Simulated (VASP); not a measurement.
Here is the system:

```
HgS
1.0
    4.43071     0.00000     0.00000
   -2.21536     3.83711     0.00000
    0.00000     0.00000     9.74559
Hg S
3 3
Direct
  0.24987   0.01774   0.66782
  0.99653   0.21924   0.32600
  0.75570   0.76582   0.00420
  0.51201   0.98631   0.16554
  0.01463   0.53913   0.82679
  0.47126   0.47175   0.50966
```

All values below come from PBE GGA, VASP's PBE PAW potentials (set 64) (plane waves; VASP). Run with 300 eV cut-off, 5×5×2 Γ-centred mesh, Gaussian smearing of 0.010 eV, potentials Hg S.

Task: Predict the energy per atom (σ→0), pressure.

Result: 
| Quantity | Result |
|---|---|
| energy per atom (σ→0) | -2233 meV/atom |
| pressure | -1.86 GPa |

Total energies compare only between runs with the same potentials, cut-off and functional.

The structure comes from a computed database's HgS entry, a phase known from measurement. The cell was not relaxed at this level, atoms are displaced from their ideal sites.
